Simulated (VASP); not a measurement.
A 63-atom supercell of Si (diamond) holds C on the Si site with a neighbouring Si vacancy in charge state +0. It is relaxed twice, with the total moment held at 0 and at 2 μB. The numbers are results of PBE GGA, VASP's PBE PAW potentials (set 64) (plane waves; VASP), not measurements. Numerical set-up: PREC = Normal, LREAL = Auto, ISYM = 0, EDIFF = 1E-5, 400 eV cut-off, 1×1×1 Γ-centred mesh, Gaussian smearing of 0.050 eV, potentials Si C.

The supercell is sampled at Γ alone, which is coarse: total energies, pressure and levels can be off, energies of defects by several tenths of an eV.

Which spin state lies lower, and by how much?

The state with 0 μB lies lower, by 0.13 eV.

The cell is a supercell with a defect, built from Si (diamond).
